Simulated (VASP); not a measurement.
Method: LDA (Ceperley-Alder, Perdew-Zunger), VASP's LDA PAW potentials (set 64) (plane waves; VASP).

A VASP calculation is set up with these files.

### POSCAR
```
In
1
   -1.5957060402     1.5957060402     2.4135183327
    1.5957060402    -1.5957060402     2.4135183327
    1.5957060402     1.5957060402    -2.4135183327
In
1
Direct
  0.0000000000   0.0000000000   1.0000000000
```

**INCAR**
```
LORBIT = 11
ICHARG = 11   # fixed density
LREAL = .False.   # projection in real space or not
PREC = Accurate
ENCUT = 400   # plane-wave cut-off (eV)
LWAVE = .False.
EDIFF = 1E-7   # SCF stop (eV)
ISMEAR = 0
LMAXMIX = 4   # l cut-off of mixed one-centre charges
ALGO = Normal   # blocked Davidson
SYSTEM = In
SIGMA = 0.05
NELM = 100   # most electronic steps
LCHARG = .False.
LASPH = .True.   # aspherical one-centre terms
```

File KPOINTS:
```
k-points along high-symmetry lines
10
Line-mode
Reciprocal
  0.000000   0.000000   0.000000 ! GAMMA
 -0.000000   0.000000   0.500000 ! X

 -0.000000   0.000000   0.500000 ! X
  0.250000   0.250000   0.250000 ! P

  0.250000   0.250000   0.250000 ! P
  0.000000   0.500000  -0.000000 ! N

  0.000000   0.500000  -0.000000 ! N
  0.000000   0.000000   0.000000 ! GAMMA

  0.000000   0.000000   0.000000 ! GAMMA
  0.500000   0.500000  -0.500000 ! M

  0.500000   0.500000  -0.500000 ! M
  0.357770   0.642230  -0.357770 ! S

 -0.357770   0.357770   0.357770 ! S_0
  0.000000   0.000000   0.000000 ! GAMMA

 -0.000000   0.000000   0.500000 ! X
 -0.215539   0.215539   0.500000 ! R

  0.500000   0.500000  -0.215539 ! G
  0.500000   0.500000  -0.500000 ! M
```

POTCAR, in this order: In_d (LDA.64 set). Program: vasp_std. Read from the step before: CHGCAR.

The run wrote:

### OUTCAR
```
 ion  position               nearest neighbor table
   1  0.000  0.000  0.000-
  LATTYP: Found a body centered tetragonal cell.
 ALAT       =     3.1914120804
 C/A-ratio  =     1.5125081136
 Subroutine PRICEL returns:
 Original cell was already a primitive cell.
 Subroutine GETGRP returns: Found 16 space group operations
The static configuration has the point symmetry D_4h.
The dynamic configuration has the point symmetry D_4h.
 Subroutine INISYM returns: Found 16 space group operations
   k-points           NKPTS =     90   k-points in BZ     NKDIM =     90   number of bands    NBANDS=     10
   number of dos      NEDOS =    301   number of ions     NIONS =      1
   total plane-waves  NPLWV =  13824
   dimension x,y,z NGX =    24 NGY =   24 NGZ =   24
   dimension x,y,z NGXF=    48 NGYF=   48 NGZF=   48
   ions per type =               1
   PREC   = accura    normal or accurate (medium, high low for compatibility)
   ISTART =      0    job   : 0-new  1-cont  2-samecut
   ICHARG =     11    charge: 1-file 2-atom 10-const
   ISPIN  =      1    spin polarized calculation?
   LNONCOLLINEAR =      F non collinear calculations
   LSORBIT =      F    spin-orbit coupling
   INIWAV =      1    electr: 0-lowe 1-rand  2-diag
   ENCUT  =  400.0 eV  29.40 Ry    5.42 a.u.   5.39  5.39  5.39*2*pi/ulx,y,z
   NELM   =    100;   NELMIN=  2; NELMDL= -5     # of ELM steps
   EDIFF  = 0.1E-06   stopping-criterion for ELM
   LREAL  =      F    real-space projection
   NLSPLINE    = F    spline interpolate recip. space projectors
   LMAXMIX     =    4 max onsite mixed and CHGCAR
   VOSKOWN=      0    Vosko Wilk Nusair interpolation
   EDIFFG = 0.1E-05   stopping-criterion for IOM
   NSW    =      0    number of steps for IOM
   NBLOCK =      1;   KBLOCK =      1    inner block; outer block
   IBRION =     -1    ionic relax: 0-MD 1-quasi-New 2-CG
   NFREE  =      0    steps in history (QN), initial steepest desc. (CG)
   ISIF   =      2    stress and relaxation
   ISYM   =      2    0-nonsym 1-usesym 2-fastsym
   TEIN   =    0.0    initial temperature
   TEBEG  =    0.0;   TEEND  =   0.0 temperature during run
   SMASS  =  -3.00    Nose mass-parameter (am)
   PSTRESS=    0.0 pullay stress
   NELECT =      13.0000    total number of electrons
   EFERMI =   0.00;   METHOD = LEGACY
   ISMEAR =     0;   SIGMA  =   0.05  broadening in eV -4-tet -1-fermi 0-gaus
   IALGO  =     38    algorithm
   LDIAG  =      T    sub-space diagonalisation (order eigenvalues)
   IMIX   =      4    mixing-type and parameters
     AMIX     =   0.40;   BMIX     =  1.00
     AMIX_MAG =   1.60;   BMIX_MAG =  1.00
     AMIN     =   0.10
   GGA     = CA    functional components
   VOSKOWN =     0    Vosko Wilk Nusair interpolation
   LHFCALC =     F    Hartree Fock is set to
   LHFONE  =     F    Hartree Fock one center treatment
   AEXX    =    0.0000 exact exchange contribution
   IVDW    =     0    specifies the selected vdW correction
   LEPSILON=     F    determine dielectric tensor
   LRPA    =     F    only Hartree local field effects (RPA)
  energy-cutoff  :      400.00
  volume of cell :       24.58
      direct lattice vectors                 reciprocal lattice vectors
    -1.595706040  1.595706040  2.413518333     0.000000000  0.313340921  0.207166440
     1.595706040 -1.595706040  2.413518333     0.313340921  0.000000000  0.207166440
     1.595706040  1.595706040 -2.413518333     0.313340921  0.313340921  0.000000000
 k-point     1 :   0.0000 0.0000 0.0000  plane waves:     459
 k-point     2 :   0.0000 0.0000 0.0556  plane waves:     451
 k-point     3 :   0.0000 0.0000 0.1111  plane waves:     457
 k-point     4 :   0.0000 0.0000 0.1667  plane waves:     451
 k-point     5 :   0.0000 0.0000 0.2222  plane waves:     457
 k-point     6 :   0.0000 0.0000 0.2778  plane waves:     453
 k-point     7 :   0.0000 0.0000 0.3333  plane waves:     446
 k-point     8 :   0.0000 0.0000 0.3889  plane waves:     444
 k-point     9 :   0.0000 0.0000 0.4444  plane waves:     442
 k-point    10 :   0.0000 0.0000 0.5000  plane waves:     448
...
```

File OSZICAR:
```
       N       E                     dE             d eps       ncg     rms          rms(c)
DAV:   1     0.640121892875E+02    0.64012E+02   -0.57061E+03  1824   0.140E+03
DAV:   2    -0.939060524920E-01   -0.64106E+02   -0.63138E+02  1836   0.260E+02
DAV:   3    -0.238538668657E+01   -0.22915E+01   -0.22844E+01  2090   0.604E+01
DAV:   4    -0.243369415640E+01   -0.48307E-01   -0.48297E-01  2466   0.839E+00
DAV:   5    -0.243525338107E+01   -0.15592E-02   -0.15591E-02  2198   0.119E+00
DAV:   6    -0.243536209345E+01   -0.10871E-03   -0.10871E-03  2536   0.244E-01
DAV:   7    -0.243536306235E+01   -0.96890E-06   -0.96824E-06  2250   0.226E-02
DAV:   8    -0.243536306992E+01   -0.75677E-08   -0.88637E-08  1718   0.278E-03
   1 F= -.24353631E+01 E0= -.24349096E+01  d E =-.906853E-03
```

**OUTCAR**
```
 val. band max:        6.7782358211   @ k =   0.2500   0.2500   0.2500

 cond. band min:       6.9007608553   @ k =   0.0000   0.3889   0.0000



 k-point     1 :       0.0000    0.0000    0.0000
  band No.  band energies     occupation
      1      -6.7485      2.00000
      2      -6.6355      2.00000
      3      -6.6355      2.00000
      4      -6.5267      2.00000
      5      -6.4123      2.00000
      6      -2.0575      2.00000
      7      18.9415      0.00000
      8      18.9415      0.00000
      9      19.1158      0.00000
     10      19.7494      0.00000

 k-point     2 :       0.0000    0.0000    0.0556
  band No.  band energies     occupation
      1      -6.7330      2.00000
      2      -6.6443      2.00000
      3      -6.6258      2.00000
      4      -6.5227      2.00000
      5      -6.4190      2.00000
      6      -1.9589      2.00000
      7      18.2960      0.00000
      8      18.4635      0.00000
      9      18.5890      0.00000
     10      19.3359      0.00000

 k-point     3 :       0.0000    0.0000    0.1111
  band No.  band energies     occupation
      1      -6.6882      2.00000
      2      -6.6695      2.00000
      3      -6.5974      2.00000
      4      -6.5163      2.00000
      5      -6.4349      2.00000
      6      -1.6613      2.00000
      7      17.0599      0.00000
      8      17.2379      0.00000
      9      17.7821      0.00000
     10      18.5618      0.00000

 k-point     4 :       0.0000    0.0000    0.1667
  band No.  band energies     occupation
      1      -6.7080      2.00000
      2      -6.6178      2.00000
      3      -6.5529      2.00000
      4      -6.5318      2.00000
      5      -6.4380      2.00000
      6      -1.1611      2.00000
      7      15.7740      0.00000
      8      15.9809      0.00000
      9      16.8094      0.00000
     10      17.7989      0.00000

 k-point     5 :       0.0000    0.0000    0.2222
  band No.  band energies     occupation
...
```

The density is held fixed in this step, so its total energy and stress have no physical meaning. Unless said otherwise, spin-orbit coupling is left out, though it shifts the bands of the heavy elements here.

Indium is a metal: the "val. band max" and "cond. band min" in the log are only the highest filled and lowest empty levels among the sampled path points, and the space between them is no band gap. The occupations are likewise set from the path points alone, not from a full k-mesh.

The crystal is In in the bct structure. It was relaxed first, which changed the volume by -6 %.
